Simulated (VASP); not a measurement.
Computed with optB86b-vdW, VASP's PBE PAW potentials (set 64) (plane waves; VASP 6.6.1).

The input files of a VASP run:

### INCAR
```
! general
SYSTEM   = Sn
PREC     = Accurate
ENCUT    = 520
LREAL    = .FALSE.
LASPH    = .TRUE.   ! aspherical one-centre terms

! electronic loop
EDIFF    = 1E-6
NELM     = 100   ! most electronic steps
ALGO     = Normal
LMAXMIX  = 4   ! l cut-off of mixed one-centre charges

! smearing
ISMEAR   = 0   ! Gaussian
SIGMA    = 0.05

! functional
GGA      = MK
LUSE_VDW = .TRUE.
AGGAC    = 0.0
PARAM1   = 0.1234
PARAM2   = 1.0

! ions
IBRION   = 2
NSW      = 60   ! most ionic steps
ISIF     = 3   ! ions, shape and volume
EDIFFG   = -0.01

! output
LWAVE    = .FALSE.
LCHARG   = .FALSE.
```

### KPOINTS
```
Automatic mesh
0
G
 6 6 6
0 0 0
```

File POSCAR:
```
Sn
1
    0.0000000000     3.2445000000     3.2445000000
    3.2445000000     0.0000000000     3.2445000000
    3.2445000000     3.2445000000     0.0000000000
Sn
2
Direct
  0.0000000000   0.0000000000   0.0000000000
  0.2500000000   0.2500000000   0.2500000000
```

POTCAR, in this order: Sn_d (PBE.64 set). Program: vasp_std.

The run wrote:

**OSZICAR**
```
       N       E                     dE             d eps       ncg     rms          rms(c)
DAV:   1     0.206878757300E+03    0.20688E+03   -0.15036E+04   576   0.219E+03
DAV:   2     0.170146468715E+02   -0.18986E+03   -0.18785E+03   580   0.430E+02
DAV:   3    -0.810482156508E+00   -0.17825E+02   -0.17659E+02   668   0.143E+02
DAV:   4    -0.135161252421E+01   -0.54113E+00   -0.53938E+00   654   0.262E+01
DAV:   5    -0.137321917928E+01   -0.21607E-01   -0.21606E-01   774   0.489E+00    0.313E+00
DAV:   6    -0.132009328523E+01    0.53126E-01   -0.34694E-02   668   0.248E+00    0.182E+00
DAV:   7    -0.129309866973E+01    0.26995E-01   -0.61959E-02   612   0.264E+00    0.174E-01
DAV:   8    -0.129463134697E+01   -0.15327E-02   -0.54024E-03   628   0.927E-01    0.623E-02
DAV:   9    -0.129496956365E+01   -0.33822E-03   -0.44707E-04   710   0.152E-01    0.185E-02
DAV:  10    -0.129497287622E+01   -0.33126E-05   -0.27456E-05   642   0.587E-02    0.515E-03
DAV:  11    -0.129497628946E+01   -0.34132E-05   -0.66137E-06   460   0.171E-02    0.183E-03
DAV:  12    -0.129497647877E+01   -0.18931E-06   -0.19362E-07   340   0.521E-03
   1 F= -.12949765E+01 E0= -.12947153E+01  d E =-.129498E+01
       N       E                     dE             d eps       ncg     rms          rms(c)
DAV:   1    -0.247935803711E+01   -0.11844E+01   -0.27957E+01   634   0.987E+01    0.567E+00
DAV:   2    -0.155330708530E+01    0.92605E+00   -0.15769E+00   732   0.220E+01    0.260E+00
DAV:   3    -0.132446835553E+01    0.22884E+00   -0.76313E-01   750   0.143E+01    0.348E-01
DAV:   4    -0.131382962753E+01    0.10639E-01   -0.38798E-02   734   0.271E+00    0.123E-01
DAV:   5    -0.131259798844E+01    0.12316E-02   -0.20847E-03   746   0.691E-01    0.486E-02
DAV:   6    -0.131244514082E+01    0.15285E-03   -0.30708E-04   610   0.225E-01    0.993E-03
DAV:   7    -0.131244541177E+01   -0.27095E-06   -0.13908E-05   788   0.336E-02    0.431E-03
DAV:   8    -0.131244797422E+01   -0.25624E-05   -0.27539E-06   452   0.979E-03    0.240E-03
DAV:   9    -0.131244776212E+01    0.21209E-06   -0.56304E-07   298   0.141E-02
   2 F= -.13124478E+01 E0= -.13121861E+01  d E =-.174713E-01
       N       E                     dE             d eps       ncg     rms          rms(c)
DAV:   1    -0.139473415115E+01   -0.82286E-01   -0.17435E+00   636   0.224E+01    0.151E+00
DAV:   2    -0.132994988065E+01    0.64784E-01   -0.11933E-01   722   0.597E+00    0.669E-01
DAV:   3    -0.131541294731E+01    0.14537E-01   -0.44679E-02   744   0.348E+00    0.985E-02
DAV:   4    -0.131468796631E+01    0.72498E-03   -0.17587E-03   614   0.541E-01    0.245E-02
DAV:   5    -0.131464449259E+01    0.43474E-04   -0.94381E-05   764   0.982E-02    0.118E-02
DAV:   6    -0.131464092460E+01    0.35680E-05   -0.11783E-05   578   0.471E-02    0.518E-03
DAV:   7    -0.131464158091E+01   -0.65632E-06   -0.70678E-07   402   0.643E-03
   3 F= -.13146416E+01 E0= -.13143804E+01  d E =-.196651E-01
```

OUTCAR:
```
------------------------ aborting loop because EDIFF is reached ----------------------------------------
  FORCE on cell =-STRESS in cart. coord.  units (eV):
  Direction    XX          YY          ZZ          XY          YZ          ZX
  --------------------------------------------------------------------------------------
  Total        0.0018245      0.0018245      0.0018245     -0.0000000      0.0000000     -0.0000000
  in kB        0.0408607      0.0408607      0.0408607     -0.0000000      0.0000000     -0.0000000
  external PRESSURE =       0.0408607 kB  Pullay stress =       0.0000000 kB
  volume of cell :       71.54
      direct lattice vectors                 reciprocal lattice vectors
     0.000000000  3.294895693  3.294895693    -0.151749872  0.151749872  0.151749872
     3.294895693  0.000000000  3.294895693     0.151749872 -0.151749872  0.151749872
     3.294895693  3.294895693  0.000000000     0.151749872  0.151749872 -0.151749872
 POSITION                                       TOTAL-FORCE (eV/Angst)
 -----------------------------------------------------------------------------------
      0.00000      0.00000      0.00000        -0.000000     -0.000000     -0.000000
      1.64745      1.64745      1.64745         0.000000      0.000000      0.000000
 -----------------------------------------------------------------------------------
    total drift:                                0.000000      0.000000      0.000000
  FREE ENERGIE OF THE ION-ELECTRON SYSTEM (eV)
  ---------------------------------------------------
  free  energy   TOTEN  =        -1.3146415809 eV

  energy  without entropy=       -1.3141191641  energy(sigma->0) =       -1.31438037

 reached required accuracy - stopping structural energy minimisation
```
(Selected blocks of OUTCAR.)

File CONTCAR:
```
Sn
   1.00000000000000
     0.0000000000000000    3.2948956934826166    3.2948956934826166
     3.2948956934826166    0.0000000000000000    3.2948956934826166
     3.2948956934826166    3.2948956934826166    0.0000000000000000
  Sn
     2
Direct
     0.0000000000000000    0.0000000000000000    0.0000000000000000
     0.2500000000000000    0.2500000000000000    0.2500000000000000
```

Energy and stress use the plane-wave basis of the starting cell.

The compound is Sn in the diamond structure, grey tin, stable below 13 °C. This run relaxes it. Symmetry was kept, so distortions that lower it aren't found.
